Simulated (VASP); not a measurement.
# Ti3NO3 (a cell with a defect) in VASP: relaxation of cell and atoms with LDA

Aim: the relaxation of cell and atoms of Ti3NO3 (a cell with a defect) with LDA.

Everything below comes from runs of VASP 6.6.1. Logs are shortened: lines on timing, memory, paths and dates and some standing lists are left out, and cuts for length are marked.

**1. The structure**

The cell holds a defect, 7 atoms: a = 4.240 Å, b = 4.240 Å, c = 4.240 Å, α = 90.00°, β = 90.00°, γ = 90.00°.

The cell was built by a generator and needn't be a form met in nature.

**2. Relaxation of cell and atoms, LDA**

Input file INCAR:

```
PREC = Accurate
ENCUT = 600
EDIFF = 1E-7
ISMEAR = 1
SIGMA = 0.2
LREAL = F
LASPH = T
NELM = 100
ALGO = Normal
ISIF = 3
LWAVE = F
LCHARG = F
GGA = CA
IBRION = 2
NSW = 60
EDIFFG = -0.005
KPAR = 4
```

Input file KPOINTS:

```
Automatic mesh
0
Gamma
  10 10 10
```

Input file POSCAR:

```
Ti3NO3
1.0
    4.2400000000      0.0000000000      0.0000000000
    0.0000000000      4.2400000000      0.0000000000
    0.0000000000      0.0000000000      4.2400000000
Ti N O
3 1 3
Direct
    0.0000000000      0.5000000000      0.5000000000
    0.5000000000      0.0000000000      0.5000000000
    0.5000000000      0.5000000000      0.0000000000
    0.5000000000      0.5000000000      0.5000000000
    0.5000000000      0.0000000000      0.0000000000
    0.0000000000      0.5000000000      0.0000000000
    0.0000000000      0.0000000000      0.5000000000
```

Potentials or basis: VASP PAW LDA potentials, release 64 (Ti_sv, N, O).

On the command line:

```
> cat potpaw_LDA.64/Ti_sv/POTCAR potpaw_LDA.64/N/POTCAR potpaw_LDA.64/O/POTCAR > POTCAR
> mpirun -np 4 vasp_std > vasp.out
```

OUTCAR:

```text
PREC = Accurate
   ENCUT = 600
   EDIFF = 1E-7
   ISMEAR = 1
   LREAL = F
   LASPH = T
   NELM = 100
   ISIF = 3
   GGA = CA
   IBRION = 2
   NSW = 60
   EDIFFG = -0.005

 ion  position               nearest neighbor table
   1  0.000  0.500  0.500-   4 2.12   6 2.12   7 2.12   6 2.12   7 2.12   4 2.12
   2  0.500  0.000  0.500-   4 2.12   5 2.12   7 2.12   5 2.12   4 2.12   7 2.12
   3  0.500  0.500  0.000-   4 2.12   5 2.12   6 2.12   4 2.12   5 2.12   6 2.12
   4  0.500  0.500  0.500-   1 2.12   2 2.12   3 2.12   3 2.12   2 2.12   1 2.12
   5  0.500  0.000  0.000-   2 2.12   3 2.12   2 2.12   3 2.12
   6  0.000  0.500  0.000-   1 2.12   3 2.12   1 2.12   3 2.12
   7  0.000  0.000  0.500-   1 2.12   2 2.12   1 2.12   2 2.12

  LATTYP: Found a simple cubic cell.
 ALAT       =     4.2400000000

  Lattice vectors:

 A1 = (   4.2400000000,   0.0000000000,   0.0000000000)
 A2 = (   0.0000000000,   4.2400000000,   0.0000000000)
 A3 = (   0.0000000000,   0.0000000000,   4.2400000000)

Analysis of symmetry for initial positions (statically):
=====================================================================
 Subroutine PRICEL returns:
 Original cell was already a primitive cell.

 Routine SETGRP: Setting up the symmetry group for a
 simple cubic supercell.

 Subroutine GETGRP returns: Found 48 space group operations
 (whereof 48 operations were pure point group operations)
 out of a pool of 48 trial point group operations.

The static configuration has the point symmetry O_h .

Analysis of symmetry for dynamics (positions and initial velocities):
=====================================================================
 Subroutine PRICEL returns:
 Original cell was already a primitive cell.

 Routine SETGRP: Setting up the symmetry group for a
 simple cubic supercell.

 Subroutine GETGRP returns: Found 48 space group operations
 (whereof 48 operations were pure point group operations)
 out of a pool of 48 trial point group operations.

The dynamic configuration has the point symmetry O_h .

 Subroutine INISYM returns: Found 48 space group operations
 (whereof 48 operations are pure point group operations),
 and found     1 'primitive' translations

----------------------------------------------------------------------------------------

                                     Primitive cell

  volume of cell :      76.2250

  direct lattice vectors                    reciprocal lattice vectors
     4.240000000  0.000000000  0.000000000     0.235849057  0.000000000  0.000000000
     0.000000000  4.240000000  0.000000000     0.000000000  0.235849057  0.000000000
[... 104 lines left out ...]
   TEBEG  =    0.0;   TEEND  =   0.0 temperature during run
   PSTRESS=    0.0 pullay stress
   NELECT =      59.0000    total number of electrons
   NUPDOWN=      -1.0000    fix difference up-down
   EMIN   =  10.00;   EMAX   =-10.00  energy-range for DOS
   EFERMI =   0.00;   METHOD = LEGACY
   ISMEAR =     1;   SIGMA  =   0.20  broadening in eV -4-tet -1-fermi 0-gaus
   EFERMI_NEDOS =   21; number of points for ismear=-14 and -15
   IALGO  =     38    algorithm
   IMIX   =      4    mixing-type and parameters
     AMIX     =   0.40;   BMIX     =  1.00
     AMIX_MAG =   1.60;   BMIX_MAG =  1.00
  volume/ion in A,a.u.               =      10.89        73.48
  Fermi-wavevector in a.u.,A,eV,Ry     =   1.503118  2.840481 30.740496  2.259363
  Thomas-Fermi vector in A             =   2.614270
   LORBIT       =      0    0 simple, 1 ext, 2 COOP (PROOUT), +10 PAW based schemes
   GGA     = CA    functional components
   LHFCALC =     F    Hartree Fock is set to
   AEXX    =    0.0000 exact exchange contribution
   IVDW    =     0    specifies the selected vdW correction
   LEPSILON=     F    determine dielectric tensor
   LRPA    =     F    only Hartree local field effects (RPA)
 conjugate gradient relaxation of ions
 non-spin polarized calculation
 Methfessel and Paxton  Order N= 1 SIGMA  =   0.20
  energy-cutoff  :      600.00
  volume of cell :       76.23
 maximum number of plane-waves:      2562
 NGX is ok and might be reduce to    36
   NGX = 17   NGY = 17   NGZ = 17

--------------------------------------- Ionic step        1  -------------------------------------------

 number of electron      59.0000010 magnetization

 Free energy of the ion-electron system (eV)
  ---------------------------------------------------
  ext. energy  EPLUGINS =         0.00000000
  ---------------------------------------------------
  free energy    TOTEN  =       -70.57852995 eV

  energy without entropy =      -70.57765613  energy(sigma->0) =      -70.57823867

------------------------ aborting loop because EDIFF is reached ----------------------------------------

  FORCE on cell =-STRESS in cart. coord.  units (eV):
  Direction    XX          YY          ZZ          XY          YZ          ZX
  --------------------------------------------------------------------------------------
  -------------------------------------------------------------------------------------
  Total      -13.2807411    -13.2807411    -13.2807411     -0.0000000     -0.0000000     -0.0000000
  in kB     -279.1485166   -279.1485166   -279.1485166     -0.0000000     -0.0000000     -0.0000000
  external PRESSURE =    -279.1485166 kB  Pullay stress =       0.0000000 kB
[... 28 lines left out ...]
--------------------------------------- Ionic step        2  -------------------------------------------

 number of electron      59.0000008 magnetization

 E-fermi :  12.0928     XC(G=0): -13.7921

 val. band max:       12.0786327315   @ k =   0.4000   0.1000   0.1000
 cond. band min:      12.0959040075   @ k =   0.4000   0.1000   0.1000
 fundamental gap:      0.0172712760
 Fermi energy:        12.0928236366

 k-point     1 :       0.0000    0.0000    0.0000
  band No.  band energies     occupation
      1     -45.3574      2.00000
      2     -45.0215      2.00000
      3     -45.0215      2.00000
      4     -22.5270      2.00000
      5     -22.5270      2.00000
      6     -22.5270      2.00000
[... 1107 lines left out ...]
--------------------------------------- Ionic step        7  -------------------------------------------

 number of electron      59.0000000 magnetization

 Free energy of the ion-electron system (eV)
  ---------------------------------------------------
  ext. energy  EPLUGINS =         0.00000000
  ---------------------------------------------------
  free energy    TOTEN  =       -71.49380226 eV

  energy without entropy =      -71.49191729  energy(sigma->0) =      -71.49317394

 E-fermi :   9.8040     XC(G=0): -12.9119

 val. band max:        9.8006848900   @ k =   0.4000   0.1000   0.1000
 cond. band min:       9.8053982741   @ k =   0.5000   0.1000   0.1000
 fundamental gap:      0.0047133841
 Fermi energy:         9.8040145898

 k-point     1 :       0.0000    0.0000    0.0000
  band No.  band energies     occupation
      1     -47.7443      2.00000
      2     -47.5703      2.00000
      3     -47.5703      2.00000
      4     -24.6680      2.00000
      5     -24.6680      2.00000
      6     -24.6680      2.00000
[... 937 lines left out ...]
  FREE ENERGIE OF THE ION-ELECTRON SYSTEM (eV)
  ---------------------------------------------------
  free  energy   TOTEN  =       -71.4938022590 eV

  energy  without entropy=      -71.4919172880  energy(sigma->0) =      -71.49317394

 reached required accuracy - stopping structural energy minimisation
```

OSZICAR:

```text
N       E                     dE             d eps       ncg     rms          rms(c)
DAV:   1     0.889844238171E+03    0.88984E+03   -0.32881E+04  3984   0.223E+03
DAV:   2     0.781041503999E+02   -0.81174E+03   -0.79492E+03  3943   0.646E+02
DAV:   3    -0.758943188064E+02   -0.15400E+03   -0.15128E+03  5749   0.230E+02
[... 94 lines left out ...]
DAV:   7    -0.714937948950E+02    0.15784E-06   -0.15511E-06  5132   0.870E-03    0.149E-02
DAV:   8    -0.714938004883E+02   -0.55934E-05   -0.10032E-05  5508   0.165E-02    0.898E-03
DAV:   9    -0.714938020319E+02   -0.15436E-05   -0.22112E-06  6226   0.823E-03    0.500E-03
DAV:  10    -0.714938022536E+02   -0.22169E-06   -0.42578E-07  3834   0.503E-03    0.159E-03
DAV:  11    -0.714938022590E+02   -0.53942E-08   -0.86084E-08  2116   0.231E-03
   7 F= -.71493802E+02 E0= -.71493174E+02  d E =-.186789E-03
```

CONTCAR:

```text
Ti3NO3
   1.00000000000000
     4.0591473671683227    0.0000000000000000   -0.0000000000000000
     0.0000000000000000    4.0591473671683227   -0.0000000000000000
     0.0000000000000000    0.0000000000000000    4.0591473671683227
  Ti              N               O
     3     1     3
Direct
     0.0000000000000000    0.5000000000000000    0.5000000000000000
     0.5000000000000000    0.0000000000000000    0.5000000000000000
     0.5000000000000000    0.5000000000000000    0.0000000000000000
     0.5000000000000000    0.5000000000000000    0.5000000000000000
     0.5000000000000000    0.0000000000000000    0.0000000000000000
     0.0000000000000000    0.5000000000000000    0.0000000000000000
     0.0000000000000000    0.0000000000000000    0.5000000000000000

  0.00000000E+00  0.00000000E+00  0.00000000E+00
  0.00000000E+00  0.00000000E+00  0.00000000E+00
  0.00000000E+00  0.00000000E+00  0.00000000E+00
  0.00000000E+00  0.00000000E+00  0.00000000E+00
  0.00000000E+00  0.00000000E+00  0.00000000E+00
  0.00000000E+00  0.00000000E+00  0.00000000E+00
  0.00000000E+00  0.00000000E+00  0.00000000E+00
```

It took 2.3 min on 4 MPI ranks of Intel Xeon 6975P-C (Granite Rapids), shared host; peak memory 0.28 GiB.

Results:

```yaml
Free_energy: -71.4938 eV
Relaxed_volume: 9.55 Å³/atom
Relaxed_cell: a = 4.059 Å, b = 4.059 Å, c = 4.059 Å, α = 90.00°, β = 90.00°, γ = 90.00°
Space_group_after_relaxing_to_0.05_Å: Pm-3m (No. 221)
Energy_gained_by_relaxing: 130.8 meV/atom
Ionic_steps: 7
Pressure_after_relaxing: 0.0 GPa
Band_gap_on_the_k_mesh: none (metal or under the smearing width)
```

Step by step:
```
step  energy change (eV)  largest force (eV/Å)  pressure (GPa)  volume (Å³)
   1              0.0000                0.0000          -27.91        76.23
   2              0.7397                0.0000           62.57        57.15
   3             -0.9139                0.0000           -1.37        67.21
   4             -0.9152                0.0000           -0.26        66.94
   5             -0.9151                0.0000            0.50        66.76
   6             -0.9150                0.0000           -0.59        67.02
   7             -0.9153                0.0000           -0.01        66.88
```

Final structure:
```cif
data_structure
_symmetry_space_group_name_H-M 'P 1'
_symmetry_Int_Tables_number 1
_cell_length_a 4.0591
_cell_length_b 4.0591
_cell_length_c 4.0591
_cell_angle_alpha 90.000
_cell_angle_beta 90.000
_cell_angle_gamma 90.000
_cell_volume 66.88
loop_
_atom_site_label
_atom_site_type_symbol
_atom_site_fract_x
_atom_site_fract_y
_atom_site_fract_z
_atom_site_occupancy
Ti1 Ti 0.00000 0.50000 0.50000 1
Ti2 Ti 0.50000 0.00000 0.50000 1
Ti3 Ti 0.50000 0.50000 0.00000 1
N1 N 0.50000 0.50000 0.50000 1
O1 O 0.50000 0.00000 0.00000 1
O2 O 0.00000 0.50000 0.00000 1
O3 O 0.00000 0.00000 0.50000 1
```

Caveat: an odd number of electrons without spin polarisation forces a metal; a magnetic or distorted state may lie lower; semilocal functionals often make such compounds metallic where correlation or magnetic order opens a gap, which also shifts bond lengths.
